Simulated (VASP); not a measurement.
Level of theory: LDA (Ceperley-Alder, Perdew-Zunger), VASP's LDA PAW potentials (set 64) (plane waves; VASP).

VASP input:

KPOINTS:
```
Automatic mesh
0
Gamma
6 6 4
0 0 0
```

File POSCAR:
```
ZnSe
1
    4.0219599153     0.0000000000     0.0000000000
    0.0000000000     4.0219599153     0.0000000000
    0.0000000000     0.0000000000     5.4728749465
Zn Se
2 2
Direct
  0.0000000000   0.0000000000   0.0000000000
  0.5000000000   0.5000000000   0.5000000000
  0.5000000000   0.0000000000   0.2500000000
  0.0000000000   0.5000000000   0.7500000000
```

INCAR:
```
SYSTEM  =  ZnSe
PREC  =  Accurate; ENCUT  =  500; LREAL  =  .FALSE.
LASPH  =  .TRUE.
EDIFF  =  1E-6; NELM  =  100; ALGO  =  Normal
LMAXMIX  =  4
ISMEAR  =  0; SIGMA  =  0.05
IBRION  =  2; NSW  =  30; ISIF  =  3
EDIFFG  =  -0.01
LWAVE  =  .FALSE.; LCHARG  =  .FALSE.
LATTICE_CONSTRAINTS  =  .FALSE. .FALSE. .TRUE.
```

POTCAR, in this order: Zn Se (LDA.64 set). Program: vasp_std.

The run wrote:

File OSZICAR:
```
       N       E                     dE             d eps       ncg     rms          rms(c)
DAV:   1     0.224266737762E+03    0.22427E+03   -0.17245E+04  1320   0.186E+03
DAV:   2     0.516520490548E+01   -0.21910E+03   -0.21409E+03  1386   0.361E+02
DAV:   3    -0.149532176322E+02   -0.20118E+02   -0.20048E+02  1572   0.111E+02
DAV:   4    -0.153400996995E+02   -0.38688E+00   -0.38661E+00  1470   0.156E+01
DAV:   5    -0.153435463365E+02   -0.34466E-02   -0.34460E-02  1512   0.141E+00    0.743E+00
DAV:   6    -0.147554588395E+02    0.58809E+00   -0.15688E+00  1784   0.365E+01    0.555E+00
DAV:   7    -0.147334611213E+02    0.21998E-01   -0.98067E-01  1374   0.638E+00    0.206E+00
DAV:   8    -0.147246414819E+02    0.88196E-02   -0.27888E-02  1728   0.232E+00    0.648E-01
DAV:   9    -0.147232030045E+02    0.14385E-02   -0.69989E-03  1768   0.147E+00    0.108E-01
DAV:  10    -0.147232093575E+02   -0.63530E-05   -0.35750E-04  1618   0.295E-01    0.633E-02
DAV:  11    -0.147232252269E+02   -0.15869E-04   -0.81950E-05  1914   0.102E-01    0.883E-03
DAV:  12    -0.147232234959E+02    0.17310E-05   -0.20813E-05  1764   0.938E-02    0.318E-03
DAV:  13    -0.147232236294E+02   -0.13350E-06   -0.16625E-06   904   0.209E-02
   1 F= -.14723224E+02 E0= -.14723224E+02  d E =-.147232E+02
       N       E                     dE             d eps       ncg     rms          rms(c)
DAV:   1    -0.147304734250E+02   -0.72499E-02   -0.12097E-01  1500   0.508E+00    0.595E-01
DAV:   2    -0.147252272182E+02    0.52462E-02   -0.25846E-02  1518   0.344E+00    0.254E-01
DAV:   3    -0.147243043990E+02    0.92282E-03   -0.11767E-03  1506   0.379E-01    0.126E-01
DAV:   4    -0.147240122049E+02    0.29219E-03   -0.27614E-04  1522   0.186E-01    0.314E-02
DAV:   5    -0.147240043288E+02    0.78761E-05   -0.99013E-05  1684   0.158E-01    0.789E-03
DAV:   6    -0.147240057115E+02   -0.13827E-05   -0.28820E-05  1392   0.763E-02    0.511E-03
DAV:   7    -0.147240058268E+02   -0.11526E-06   -0.41345E-06  1184   0.261E-02
   2 F= -.14724006E+02 E0= -.14724006E+02  d E =-.782197E-03
       N       E                     dE             d eps       ncg     rms          rms(c)
DAV:   1    -0.147242698063E+02   -0.26409E-03   -0.37564E-03  1506   0.907E-01    0.103E-01
DAV:   2    -0.147241120760E+02    0.15773E-03   -0.77463E-04  1512   0.589E-01    0.443E-02
DAV:   3    -0.147240840696E+02    0.28006E-04   -0.34772E-05  1512   0.633E-02    0.219E-02
DAV:   4    -0.147240751754E+02    0.88942E-05   -0.81496E-06  1450   0.320E-02    0.531E-03
DAV:   5    -0.147240749218E+02    0.25362E-06   -0.26054E-06   936   0.267E-02
   3 F= -.14724075E+02 E0= -.14724075E+02  d E =-.851292E-03
       N       E                     dE             d eps       ncg     rms          rms(c)
DAV:   1    -0.147249414943E+02   -0.86632E-03   -0.14807E-02  1500   0.179E+00    0.207E-01
DAV:   2    -0.147243031332E+02    0.63836E-03   -0.31153E-03  1518   0.119E+00    0.884E-02
DAV:   3    -0.147241907750E+02    0.11236E-03   -0.14240E-04  1500   0.129E-01    0.438E-02
DAV:   4    -0.147241554548E+02    0.35320E-04   -0.32767E-05  1542   0.642E-02    0.109E-02
DAV:   5    -0.147241544965E+02    0.95831E-06   -0.11744E-05  1646   0.536E-02    0.266E-03
DAV:   6    -0.147241546622E+02   -0.16568E-06   -0.33172E-06   982   0.260E-02
   4 F= -.14724155E+02 E0= -.14724155E+02  d E =-.931033E-03
       N       E                     dE             d eps       ncg     rms          rms(c)
DAV:   1    -0.147272081237E+02   -0.30536E-02   -0.58653E-02  1506   0.355E+00    0.413E-01
DAV:   2    -0.147246711809E+02    0.25369E-02   -0.12464E-02  1512   0.239E+00    0.177E-01
DAV:   3    -0.147242222494E+02    0.44893E-03   -0.56636E-04  1494   0.261E-01    0.878E-02
DAV:   4    -0.147240801134E+02    0.14214E-03   -0.13348E-04  1528   0.130E-01    0.217E-02
DAV:   5    -0.147240764065E+02    0.37069E-05   -0.47816E-05  1690   0.111E-01    0.551E-03
DAV:   6    -0.147240770851E+02   -0.67857E-06   -0.14036E-05  1296   0.534E-02    0.358E-03
DAV:   7    -0.147240771201E+02   -0.34969E-07   -0.17882E-06   678   0.186E-02
   5 F= -.14724077E+02 E0= -.14724077E+02  d E =-.853491E-03
       N       E                     dE             d eps       ncg     rms          rms(c)
DAV:   1    -0.147259938254E+02   -0.19167E-02   -0.34150E-02  1506   0.272E+00    0.316E-01
DAV:   2    -0.147245123963E+02    0.14814E-02   -0.72030E-03  1512   0.178E+00    0.136E-01
DAV:   3    -0.147242493170E+02    0.26308E-03   -0.32699E-04  1488   0.191E-01    0.671E-02
DAV:   4    -0.147241665414E+02    0.82776E-04   -0.73238E-05  1546   0.973E-02    0.164E-02
DAV:   5    -0.147241643967E+02    0.21446E-05   -0.26531E-05  1688   0.777E-02    0.385E-03
DAV:   6    -0.147241648119E+02   -0.41518E-06   -0.74141E-06  1182   0.378E-02
   6 F= -.14724165E+02 E0= -.14724165E+02  d E =-.941183E-03
```

### OUTCAR
```
------------------------ aborting loop because EDIFF is reached ----------------------------------------
  FORCE on cell =-STRESS in cart. coord.  units (eV):
  Direction    XX          YY          ZZ          XY          YZ          ZX
  --------------------------------------------------------------------------------------
  Total       -0.8344289     -0.8344289      0.0117296      0.0000000      0.0000000      0.0000000
  in kB      -15.1962300    -15.1962300      0.2136135      0.0000000      0.0000000      0.0000000
  external PRESSURE =     -10.0596155 kB  Pullay stress =       0.0000000 kB
  volume of cell :       87.98
      direct lattice vectors                 reciprocal lattice vectors
     4.021959915  0.000000000  0.000000000     0.248634999  0.000000000  0.000000000
     0.000000000  4.021959915  0.000000000     0.000000000  0.248634999  0.000000000
     0.000000000  0.000000000  5.438618640     0.000000000  0.000000000  0.183870219
  FREE ENERGIE OF THE ION-ELECTRON SYSTEM (eV)
  ---------------------------------------------------
  free  energy   TOTEN  =       -14.7241648119 eV

  energy  without entropy=      -14.7241648119  energy(sigma->0) =      -14.72416481

 reached required accuracy - stopping structural energy minimisation
```
(Selected blocks of OUTCAR.)

File CONTCAR:
```
ZnSe
   1.00000000000000
     4.0219599153000001    0.0000000000000000    0.0000000000000000
     0.0000000000000000    4.0219599153000001    0.0000000000000000
     0.0000000000000000    0.0000000000000000    5.4386186398808896
  Zn              Se
     2     2
Direct
     0.0000000000000000    0.0000000000000000    0.0000000000000000
     0.5000000000000000    0.5000000000000000    0.5000000000000000
     0.5000000000000000    0.0000000000000000    0.2500000000000000
     0.0000000000000000    0.5000000000000000    0.7500000000000000
```

The compound is ZnSe in the zinc blende structure. This cell is a film held at an in-plane strain of +2 % and +2 %. Symmetry was kept, so distortions that lower it aren't found.
